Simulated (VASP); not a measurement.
A convergence study with VASP on Cr (bcc, AFM order): a few settings are varied, all else stays as given below, so the limit is that of these other settings. The cell's lengths are 1 % over those of the tabulated start and one atom is moved, so it is off equilibrium.

```yaml
crystal:
  lattice:
    - [2.90880, 0.00000, 0.00000]
    - [0.00000, 2.90880, 0.00000]
    - [0.00000, 0.00000, 2.90880]
  atoms:
    - { symbol: Cr, position: [0.00000, 0.00000, 0.00000], spin: 1.5 }
    - { symbol: Cr, position: [0.52083, 0.50000, 0.50000], spin: -1.5 }
```

These are PBE GGA, VASP's PBE PAW potentials (set 64) (plane waves; VASP 6.6.1) values and carry that method's errors. The last row used: LREAL = Auto, 600 eV cut-off, 10×10×10 Γ-centred mesh, first-order Methfessel-Paxton smearing of 0.10 eV, potentials Cr_pv.

| setting | E (eV/atom) | pressure (GPa) | largest force (eV/Å) | plane waves |
|---|---|---|---|---|
| ENCUT = 300, LREAL = .FALSE., PREC = Normal | -9.5152 | -7.67 | 0.317 | 304 |
| ENCUT = 400, LREAL = .FALSE., PREC = Normal | -9.5117 | -7.83 | 0.319 | 468 |
| ENCUT = 500, LREAL = .FALSE., PREC = Normal | -9.5132 | -6.54 | 0.321 | 639 |
| ENCUT = 600, LREAL = .FALSE., PREC = Normal | -9.5132 | -6.43 | 0.320 | 840 |
| ENCUT = 500, LREAL = .FALSE., PREC = Accurate | -9.5132 | -6.53 | 0.321 | 639 |
| ENCUT = 600, LREAL = .FALSE., PREC = Accurate | -9.5132 | -6.44 | 0.321 | 840 |
| ENCUT = 300, LREAL = Auto, PREC = Normal | -9.5150 | -7.66 | 0.317 | 304 |
| ENCUT = 400, LREAL = Auto, PREC = Normal | ___ | ___ | 0.318 | 468 |
| ENCUT = 500, LREAL = Auto, PREC = Normal | -9.5153 | -6.64 | 0.315 | 639 |
| ENCUT = 600, LREAL = Auto, PREC = Normal | -9.5144 | -6.42 | 0.321 | 840 |
| ENCUT = 300, LREAL = Auto, PREC = Accurate | -9.5188 | -7.46 | 0.318 | 304 |
| ENCUT = 400, LREAL = Auto, PREC = Accurate | -9.5120 | -7.88 | 0.319 | 468 |
| ENCUT = 500, LREAL = Auto, PREC = Accurate | ___ | ___ | 0.321 | 639 |
| ENCUT = 600, LREAL = Auto, PREC = Accurate | -9.5140 | -6.47 | 0.321 | 840 |

### Question
Complete the blanks.

### Answer

- ENCUT = 500, LREAL = Auto, PREC = Accurate, E (eV/atom): -9.5133
- ENCUT = 500, LREAL = Auto, PREC = Accurate, pressure (GPa): -6.58
- ENCUT = 400, LREAL = Auto, PREC = Normal, E (eV/atom): -9.5145
- ENCUT = 400, LREAL = Auto, PREC = Normal, pressure (GPa): -7.60

Left out are rungs that failed or repeat a setting and relaxations that didn't move; long series are thinned to 24 rows.

The compound is Cr in the bcc, AFM order structure. The cell was not relaxed at this level, forces remain on its atoms. The spin order is the one that the start imposed; others were not tried in this run.
